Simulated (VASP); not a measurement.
Level of theory: LDA (Ceperley-Alder, Perdew-Zunger), VASP's LDA PAW potentials (set 64) (plane waves; VASP).

A VASP calculation is set up with these files.

INCAR:
```
ICHARG = 11
LORBIT = 11
ISMEAR = 0   ! Gaussian
NELM = 100
EDIFF = 1E-7   ! SCF stop (eV)
LWAVE = F
LMAXMIX = 4   ! l cut-off of mixed one-centre charges
ALGO = Normal   ! blocked Davidson
LCHARG = F
PREC = Accurate
SYSTEM = Te
SIGMA = 0.05
LASPH = T   ! aspherical one-centre terms
ENCUT = 520   ! plane-wave cut-off (eV)
LREAL = F   ! projection in real space or not
```

**KPOINTS**
```
k-points along high-symmetry lines
10
Line-mode
Reciprocal
  0.000000   0.000000   0.000000 ! GAMMA
  0.500000   0.000000   0.000000 ! M

  0.500000   0.000000   0.000000 ! M
  0.333333   0.333333   0.000000 ! K

  0.333333   0.333333   0.000000 ! K
  0.000000   0.000000   0.000000 ! GAMMA

  0.000000   0.000000   0.000000 ! GAMMA
  0.000000   0.000000   0.500000 ! A

  0.000000   0.000000   0.500000 ! A
  0.500000   0.000000   0.500000 ! L

  0.500000   0.000000   0.500000 ! L
  0.333333   0.333333   0.500000 ! H

  0.333333   0.333333   0.500000 ! H
  0.000000   0.000000   0.500000 ! A

  0.500000   0.000000   0.500000 ! L
  0.500000   0.000000   0.000000 ! M

  0.333333   0.333333   0.500000 ! H
  0.333333   0.333333   0.000000 ! K
```

POSCAR:
```
Te
1
    2.1379827334    -3.7030944562     0.0000000000
    2.1379827334     3.7030944562     0.0000000000
    0.0000000000    -0.0000000000     5.9372708214
Te
3
Direct
  1.0000000000   0.2872114121   0.6666670000
  0.7127885879   0.7127885879   0.0000000000
  0.2872114121   1.0000000000   0.3333330000
```

POTCAR, in this order: Te (LDA.64 set). Program: vasp_std. Read from the step before: CHGCAR.

What VASP printed:

File OSZICAR:
```
       N       E                     dE             d eps       ncg     rms          rms(c)
DAV:   1     0.806245739423E+02    0.80625E+02   -0.67238E+03  2340   0.112E+03
DAV:   2    -0.484263718874E+01   -0.85467E+02   -0.81723E+02  3236   0.156E+02
DAV:   3    -0.103569398847E+02   -0.55143E+01   -0.54591E+01  2875   0.463E+01
DAV:   4    -0.104561359814E+02   -0.99196E-01   -0.98952E-01  2814   0.747E+00
DAV:   5    -0.104580896974E+02   -0.19537E-02   -0.19536E-02  2896   0.103E+00
DAV:   6    -0.104581821638E+02   -0.92466E-04   -0.92466E-04  3297   0.174E-01
DAV:   7    -0.104581832521E+02   -0.10883E-05   -0.10883E-05  2931   0.146E-02
DAV:   8    -0.104581833059E+02   -0.53831E-07   -0.53552E-07  2235   0.242E-03
   1 F= -.10458183E+02 E0= -.10456934E+02  d E =-.249874E-02
```

File OUTCAR:
```
 val. band max:        6.8735575400   @ k =   0.3333   0.3333   0.5000

 cond. band min:       7.0534267747   @ k =   0.0000   0.0000   0.5000



 k-point     1 :       0.0000    0.0000    0.0000
  band No.  band energies     occupation
      1      -7.2194      2.00000
      2      -3.7680      2.00000
      3      -3.7680      2.00000
      4       3.9079      2.00000
      5       4.2712      2.00000
      6       4.2712      2.00000
      7       5.0407      2.00000
      8       5.0407      2.00000
      9       5.6533      2.00000
     10       7.8576      0.00000
     11       7.8577      0.00000
     12       8.5525      0.00000
     13      11.6310      0.00000

 k-point     2 :       0.0556    0.0000    0.0000
  band No.  band energies     occupation
      1      -7.1936      2.00000
      2      -3.7683      2.00000
      3      -3.7589      2.00000
      4       3.6155      2.00000
      5       4.0249      2.00000
      6       4.1337      2.00000
      7       5.2096      2.00000
      8       5.3582      2.00000
      9       5.8298      2.00000
     10       7.7118      0.00000
     11       7.8228      0.00000
     12       8.4663      0.00000
     13      11.5623      0.00000

 k-point     3 :       0.1111    0.0000    0.0000
  band No.  band energies     occupation
      1      -7.1163      2.00000
      2      -3.7740      2.00000
      3      -3.7318      2.00000
      4       3.0380      2.00000
      5       3.6482      2.00000
      6       3.8938      2.00000
      7       5.5004      2.00000
      8       5.6793      2.00000
      9       6.2767      2.00000
     10       7.3867      0.00000
     11       7.7313      0.00000
     12       8.3041      0.00000
     13      11.2492      0.00000

 k-point     4 :       0.1667    0.0000    0.0000
  band No.  band energies     occupation
      1      -6.9894      2.00000
      2      -3.7986      2.00000
      3      -3.6875      2.00000
      4       2.4816      2.00000
...
```

The density is held fixed in this step, so its total energy and stress have no physical meaning. Unless said otherwise, spin-orbit coupling is left out, though it shifts the bands of the heavy elements here.

Te comes out as a metal here, with partly filled states at the Fermi level, so the difference between the printed "val. band max" and "cond. band min" is not a band gap. Real trigonal Te is a semiconductor.

The compound is Te in the trig structure. It was relaxed first, which changed the volume by -8 %.
